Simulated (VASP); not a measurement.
# SrZnB (P-6m2) in VASP: further runs

One crystal, SrZnB, is run at these levels: PBEsol; tasks: single point, relaxation of cell and atoms.

Everything below comes from runs of VASP 6.6.1. Logs are shortened: lines on timing, memory, paths and dates and some standing lists are left out, and cuts for length are marked.

### Step 1. The crystal as given

Symmetry: P-6m2, No. 187, hexagonal system. The conventional cell has a = 4.416 Å, b = 4.416 Å, c = 4.637 Å, α = 90.00°, β = 90.00°, γ = 120.00°. Sr (site symmetry -6m2) has 6 B at 3.45 Å and 6 Zn at 3.45 Å as nearest neighbours. B (site symmetry -6m2) is surrounded by 3 Zn at 2.55 Å. Zn (site symmetry -6m2) has 3 B at 2.55 Å as nearest neighbours.

The cell was built by a generator and needn't be a form met in nature.

### Step 2. Single point, PBEsol

Contents of INCAR:

```
ALGO = Normal
EDIFF = 1E-6
ENCUT = 520
GGA = PS
ISIF = 2
ISMEAR = 0
LASPH = True
LCHARG = False
LREAL = False
LWAVE = False
NBANDS = 20
NELM = 60
PREC = Accurate
SIGMA = 0.1
```

Contents of KPOINTS:

```
k-points
0
Gamma
  6 6 4
```

Contents of POSCAR:

```
SrZnB
1.0
    4.4161300000      0.0000000000      0.0000000000
   -2.2080600000      3.8244800000      0.0000000000
    0.0000000000      0.0000000000      4.6369300000
Sr B Zn
1 1 1
Direct
    0.0000000000      0.0000000000      0.0000000000
    0.3333333300      0.6666666700      0.5000000000
    0.6666666700      0.3333333300      0.5000000000
```

Potentials or basis: VASP PAW PBE potentials, release 64 (Sr_sv, B, Zn).

The run is started by

```sh
> cat potpaw_PBE.64/Sr_sv/POTCAR potpaw_PBE.64/B/POTCAR potpaw_PBE.64/Zn/POTCAR > POTCAR
> mpirun -np 1 vasp_std > vasp.out
```

OUTCAR:

```text
EDIFF = 1E-6
   ENCUT = 520
   GGA = PS
   ISIF = 2
   ISMEAR = 0
   LASPH = True
   LREAL = False
   NELM = 60
   PREC = Accurate

 ion  position               nearest neighbor table
   1  0.000  0.000  0.000-   2 3.45   3 3.45   2 3.45   3 3.45   2 3.45   2 3.45   3 3.45   3 3.45
                             3 3.45   3 3.45   2 3.45   2 3.45
   2  0.333  0.667  0.500-   3 2.55   3 2.55   3 2.55   1 3.45   1 3.45   1 3.45   1 3.45   1 3.45
                             1 3.45
   3  0.667  0.333  0.500-   2 2.55   2 2.55   2 2.55   1 3.45   1 3.45   1 3.45   1 3.45   1 3.45
                             1 3.45

  LATTYP: Found a hexagonal cell.
 ALAT       =     4.4161300000
 C/A-ratio  =     1.0499985281

  Lattice vectors:

 A1 = (   4.4161300000,   0.0000000000,   0.0000000000)
 A2 = (  -2.2080600000,   3.8244800000,   0.0000000000)
 A3 = (   0.0000000000,   0.0000000000,   4.6369300000)

Analysis of symmetry for initial positions (statically):
=====================================================================
 Subroutine PRICEL returns:
 Original cell was already a primitive cell.

 Routine SETGRP: Setting up the symmetry group for a
 hexagonal supercell.

 Subroutine GETGRP returns: Found 12 space group operations
 (whereof 12 operations were pure point group operations)
 out of a pool of 24 trial point group operations.

The static configuration has the point symmetry D_3h.

Analysis of symmetry for dynamics (positions and initial velocities):
=====================================================================
 Subroutine PRICEL returns:
 Original cell was already a primitive cell.

 Routine SETGRP: Setting up the symmetry group for a
 hexagonal supercell.

 Subroutine GETGRP returns: Found 12 space group operations
 (whereof 12 operations were pure point group operations)
 out of a pool of 24 trial point group operations.

The dynamic configuration has the point symmetry D_3h.

 Subroutine INISYM returns: Found 12 space group operations
 (whereof 12 operations are pure point group operations),
 and found     1 'primitive' translations

----------------------------------------------------------------------------------------

                                     Primitive cell

  volume of cell :      78.3150

  direct lattice vectors                    reciprocal lattice vectors
[... 83 lines left out ...]
   ENCUT  =  520.0 eV  38.22 Ry    6.18 a.u.   8.21  8.21  8.62*2*pi/ulx,y,z
   NELM   =     60;   NELMIN=  2; NELMDL= -5     # of ELM steps
   EDIFF  = 0.1E-05   stopping-criterion for ELM
   LREAL  =      F    real-space projection
   EDIFFG = 0.1E-04   stopping-criterion for IOM
   NSW    =      0    number of steps for IOM
   IBRION =     -1    ionic relax: 0-MD 1-quasi-New 2-CG
   NFREE  =      0    steps in history (QN), initial steepest desc. (CG)
   ISIF   =      2    stress and relaxation
   ISYM   =      2    0-nonsym 1-usesym 2-fastsym
   POTIM  = 0.5000    time-step for ionic-motion
   TEBEG  =    0.0;   TEEND  =   0.0 temperature during run
   PSTRESS=    0.0 pullay stress
   NELECT =      25.0000    total number of electrons
   NUPDOWN=      -1.0000    fix difference up-down
   EMIN   =  10.00;   EMAX   =-10.00  energy-range for DOS
   EFERMI =   0.00;   METHOD = LEGACY
   ISMEAR =     0;   SIGMA  =   0.10  broadening in eV -4-tet -1-fermi 0-gaus
   EFERMI_NEDOS =   21; number of points for ismear=-14 and -15
   IALGO  =     38    algorithm
   IMIX   =      4    mixing-type and parameters
     AMIX     =   0.40;   BMIX     =  1.00
     AMIX_MAG =   1.60;   BMIX_MAG =  1.00
  volume/ion in A,a.u.               =      26.10       176.17
  Fermi-wavevector in a.u.,A,eV,Ry     =   1.118854  2.114327 17.032225  1.251833
  Thomas-Fermi vector in A             =   2.255488
   LORBIT       =      0    0 simple, 1 ext, 2 COOP (PROOUT), +10 PAW based schemes
   GGA     = PS    functional components
   LHFCALC =     F    Hartree Fock is set to
   AEXX    =    0.0000 exact exchange contribution
   IVDW    =     0    specifies the selected vdW correction
   LEPSILON=     F    determine dielectric tensor
   LRPA    =     F    only Hartree local field effects (RPA)
 non-spin polarized calculation
 Gauss-broadening in eV      SIGMA  =   0.10
  energy-cutoff  :      520.00
  volume of cell :       78.31
 maximum number of plane-waves:      2134
 NGX is ok and might be reduce to    36
   NGX = 17   NGY = 17   NGZ = 17

 number of electron      24.9999991 magnetization

 Free energy of the ion-electron system (eV)
  ---------------------------------------------------
  ext. energy  EPLUGINS =         0.00000000
  ---------------------------------------------------
  free energy    TOTEN  =        -8.72919149 eV

  energy without entropy =       -8.72305876  energy(sigma->0) =       -8.72612512

 E-fermi :   1.3179     XC(G=0):  -8.8976

 val. band max:        1.2368052862   @ k =   0.5000  -0.0000   0.5000
 cond. band min:       1.3260006016   @ k =   0.3333  -0.0000   0.0000
 fundamental gap:      0.0891953154
 Fermi energy:         1.3178842485

 k-point     1 :       0.0000    0.0000    0.0000
  band No.  band energies     occupation
      1     -34.2258      2.00000
      2     -16.1962      2.00000
      3     -16.1962      2.00000
      4     -16.1744      2.00000
      5      -6.0040      2.00000
      6      -5.3327      2.00000
[... 472 lines left out ...]
     19       7.0156      0.00000
     20       7.3978      0.00000

------------------------ aborting loop because EDIFF is reached ----------------------------------------

  FORCE on cell =-STRESS in cart. coord.  units (eV):
  Direction    XX          YY          ZZ          XY          YZ          ZX
  --------------------------------------------------------------------------------------
  -------------------------------------------------------------------------------------
  Total       -5.6148104     -5.6148081     -4.1460350     -0.0000073      0.0000000      0.0000000
  in kB     -114.8684849   -114.8684389    -84.8200969     -0.0001502      0.0000000      0.0000000
  external PRESSURE =    -104.8523402 kB  Pullay stress =       0.0000000 kB

 VOLUME and BASIS-vectors are now :
 -----------------------------------------------------------------------------
  energy-cutoff  :      520.00
  volume of cell :       78.31
      direct lattice vectors                 reciprocal lattice vectors
     4.416130000  0.000000000  0.000000000     0.226442609  0.130736432  0.000000000
    -2.208060000  3.824480000  0.000000000     0.000000000  0.261473455  0.000000000
     0.000000000  0.000000000  4.636930000     0.000000000  0.000000000  0.215659930

 POSITION                                       TOTAL-FORCE (eV/Angst)
 -----------------------------------------------------------------------------------
      0.00000      0.00000      0.00000         0.000000      0.000000      0.000000
      0.00000      2.54965      2.31847        -0.000000      0.000000      0.000000
      2.20807      1.27483      2.31847        -0.000000      0.000000      0.000000
 -----------------------------------------------------------------------------------
    total drift:                               -0.000002      0.000003      0.000000

  FREE ENERGIE OF THE ION-ELECTRON SYSTEM (eV)
  ---------------------------------------------------
  free  energy   TOTEN  =        -8.7291914864 eV

  energy  without entropy=       -8.7230587623  energy(sigma->0) =       -8.72612512
```

OSZICAR:

```text
N       E                     dE             d eps       ncg     rms          rms(c)
DAV:   1     0.140461216041E+03    0.14046E+03   -0.11551E+04   840   0.127E+03
DAV:   2     0.548240763012E+00   -0.13991E+03   -0.13522E+03   868   0.280E+02
DAV:   3    -0.898769800294E+01   -0.95359E+01   -0.94577E+01  1060   0.721E+01
DAV:   4    -0.930938909696E+01   -0.32169E+00   -0.32046E+00  1336   0.954E+00
DAV:   5    -0.931364866538E+01   -0.42596E-02   -0.42587E-02  1032   0.101E+00    0.133E+01
DAV:   6    -0.874722920242E+01    0.56642E+00   -0.27841E+00  1136   0.218E+01    0.924E+00
DAV:   7    -0.873535726738E+01    0.11872E-01   -0.36770E-01  1020   0.724E+00    0.424E+00
DAV:   8    -0.872890666305E+01    0.64506E-02   -0.48516E-02  1084   0.245E+00    0.266E-01
DAV:   9    -0.872909050886E+01   -0.18385E-03   -0.28581E-03  1104   0.391E-01    0.153E-01
DAV:  10    -0.872918228003E+01   -0.91771E-04   -0.30594E-04  1444   0.115E-01    0.432E-02
DAV:  11    -0.872919021604E+01   -0.79360E-05   -0.15420E-05  1068   0.323E-02    0.158E-02
DAV:  12    -0.872919149467E+01   -0.12786E-05   -0.32855E-06  1108   0.122E-02    0.369E-03
DAV:  13    -0.872919148645E+01    0.82268E-08   -0.14958E-07   560   0.235E-03
   1 F= -.87291915E+01 E0= -.87261251E+01  d E =-.613272E-02
```

stdout:

```text
POSCAR found type information on POSCAR SrB Zn
 POSCAR found :  3 types and       3 ions
 scaLAPACK will be used
 -----------------------------------------------------------------------------
|                                                                             |
|                                                                             |
|     You enforced a specific xc type in the INCAR file but a different       |
|     I HOPE YOU KNOW WHAT YOU ARE DOING!                                     |
|                                                                             |
 -----------------------------------------------------------------------------

 LDA part: xc-table for (Slater+PW92), standard interpolation
 POSCAR, INCAR and KPOINTS ok, starting setup
 FFT: planning ... GRIDC
 FFT: planning ... GRID_SOFT
 FFT: planning ... GRID
 WAVECAR not read
 entering main loop
```

Wall time 20 s (1 thread of Intel Xeon Platinum 8488C (Sapphire Rapids), shared host); peak memory 0.21 GiB.

What came out:

* Free energy: -8.7292 eV
* Pressure: -10.5 GPa
* Band gap on the k mesh: none (metal or under the smearing width)

Caveat: the PAW data sets were made with another functional, which shifts forces and pressure a little.

### Step 3. Single point, PBEsol

This run uses another cell than the first one, of 18.74 Å³/atom, 0.718 times its volume.

Contents of INCAR:

```
ALGO = Normal ; EDIFF = 1E-6
ENCUT = 520 ; GGA = PS
ISIF = 2 ; ISMEAR = 0
LASPH = T ; LCHARG = F
LREAL = F ; LWAVE = F
NBANDS = 20 ; NELM = 60
PREC = Accurate ; SIGMA = 0.1
```

Contents of KPOINTS:

```
k-points
0
Gamma
  9 9 6
```

Contents of POSCAR:

```
SrZnB
1.0
    3.7814285447     -0.0000024718      0.0000000000
   -1.8907121317      3.2748144183      0.0000000000
    0.0000000000      0.0000000000      4.5392390453
Sr B Zn
1 1 1
Direct
    0.0000000000      0.0000000000      0.0000000000
    0.3333333333      0.6666666667      0.5000000000
    0.6666666667      0.3333333333      0.5000000000
```

Potentials or basis: VASP PAW PBE potentials, release 64 (Sr_sv, B, Zn).

The run is started by

```sh
> cat potpaw_PBE.64/Sr_sv/POTCAR potpaw_PBE.64/B/POTCAR potpaw_PBE.64/Zn/POTCAR > POTCAR
> mpirun -np 1 vasp_std > vasp.out
```

Run time: 26 s. Hardware: 1 thread of Intel Xeon Platinum 8488C (Sapphire Rapids), shared host; peak memory 0.21 GiB.

Results (log left out):

```yaml
Free_energy: -9.7877 eV
Pressure: 0.3 GPa
Band_gap_on_the_k_mesh: none (metal or under the smearing width)
```

Levels at points of the mesh, in eV from the Fermi level:
| k point | band 9 | band 10 | band 11 | band 12 | band 13 | band 14 | band 15 | band 16 |
| --- | --- | --- | --- | --- | --- | --- | --- | --- |
| (0.00, 0.00, 0.00) | -6.84 | -6.84 | -0.35 | 0.54 | 1.25 | 1.25 | 4.28 | 5.16 |
| (0.00, 0.00, 0.50) | -6.84 | -6.43 | -3.43 | 1.95 | 1.95 | 3.42 | 3.86 | 3.86 |

Caveat: the PAW data sets were made with another functional, which shifts forces and pressure a little.

### Step 4. Relaxation of cell and atoms, PBEsol

This run uses another cell than the first one, of 18.79 Å³/atom, 0.720 times its volume.

Contents of INCAR:

```
SYSTEM = SrZnB
PREC     = Accurate       ! precision mode
ENCUT    = 600            ! plane-wave cutoff, eV
EDIFF    = 1E-6           ! SCF threshold, eV
ISMEAR   = 0              ! smearing method
SIGMA    = 0.1            ! smearing width, eV
LREAL    = .FALSE.        ! projectors in reciprocal space
LASPH    = .TRUE.         ! aspherical terms in the spheres
NELM     = 100            ! most SCF steps
ALGO     = Normal         ! electronic algorithm
ISIF     = 3              ! what is computed and relaxed
LWAVE    = .FALSE.        ! write WAVECAR
LCHARG   = .FALSE.        ! write CHGCAR
GGA      = PS             ! functional
IBRION   = 2              ! ionic algorithm
NSW      = 100            ! ionic steps
EDIFFG   = -0.005         ! ionic threshold
```

Contents of KPOINTS:

```
Automatic mesh
0
G
  9 9 6
  0 0 0
```

Contents of POSCAR:

```
SrZnB
1.0
    3.7801143472     -0.0000024710      0.0000000000
   -1.8900550337      3.2736762894      0.0000000000
    0.0000000000      0.0000000000      4.5552084907
Sr B Zn
1 1 1
Direct
    0.0000000000      0.0000000000      0.0000000000
    0.3333333333      0.6666666667      0.5000000000
    0.6666666667      0.3333333333      0.5000000000
```

The run is started by

```sh
> cat potpaw_PBE.64/Sr_sv/POTCAR potpaw_PBE.64/B/POTCAR potpaw_PBE.64/Zn/POTCAR > POTCAR
> mpirun -np 1 vasp_std > vasp.out
```

It took 81 s on 1 thread of Intel Xeon Platinum 8488C (Sapphire Rapids), shared host; peak memory 0.23 GiB.

Results (log left out):

| Item | Value |
| --- | --- |
| Free energy | -9.7881 eV |
| Relaxed volume | 18.82 Å³/atom |
| Relaxed cell | a = 3.788 Å, b = 3.788 Å, c = 4.544 Å, α = 90.00°, β = 90.00°, γ = 120.00° |
| Space group after relaxing (to 0.05 Å) | P-6m2 (No. 187) |
| Energy gained by relaxing | 0.1 meV/atom |
| Ionic steps | 5 |
| Pressure after relaxing | 0.0 GPa |
| Band gap on the k mesh | none (metal or under the smearing width) |

Step by step:
| step | energy change (eV) | largest force (eV/Å) | pressure (GPa) | volume (Å³) |
| --- | --- | --- | --- | --- |
| 1 | 0.0000 | 0.0000 | 0.10 | 56.37 |
| 2 | -0.0002 | 0.0000 | -0.01 | 56.47 |
| 3 | -0.0002 | 0.0000 | -0.05 | 56.51 |
| 4 | -0.0002 | 0.0000 | -0.08 | 56.52 |
| 5 | -0.0002 | 0.0000 | -0.03 | 56.46 |

Final structure:
```
Sr B Zn
1.0
     3.78778    0.00000    0.00000
    -1.89389    3.28031    0.00000
     0.00000    0.00000    4.54419
Sr B Zn
1 1 1
Direct
  0.00000 0.00000 0.00000
  0.33333 0.66667 0.50000
  0.66667 0.33333 0.50000
```

Levels at points of the mesh, in eV from the Fermi level:
```tsv
k point	band 8	band 9	band 10	band 11	band 12	band 13	band 14	band 15	band 16
(0.00, 0.00, 0.00)	-6.86	-6.83	-6.83	-0.35	0.54	1.24	1.24	4.25	5.14
(0.00, 0.00, 0.50)	-6.84	-6.84	-6.42	-3.42	1.94	1.94	3.42	3.86	3.86
```

Caveat: the PAW data sets were made with another functional, which shifts forces and pressure a little.

### Step 5. Overview

```tsv
task	cell	k mesh	cutoff (eV)	gap on the mesh (eV)	pressure (GPa)
single point	P-6m2, 26.1 Å³/atom	6 × 6 × 4	520	none	-10.5
single point	P-6m2, 18.74 Å³/atom	9 × 9 × 6	520	none	0.3
relaxation of cell and atoms	relaxed	9 × 9 × 6	600	none	0.0
```

Alike in all rows: level PBEsol; potentials or basis VASP PAW PBE potentials, release 64 (Sr_sv, B, Zn); no spin polarisation; smearing gaussian 0.1 eV.

Caveats: the PAW data sets were made with another functional, which shifts forces and pressure a little.

Total energies depend on the potentials used, so only differences within one code and one set of settings carry meaning.
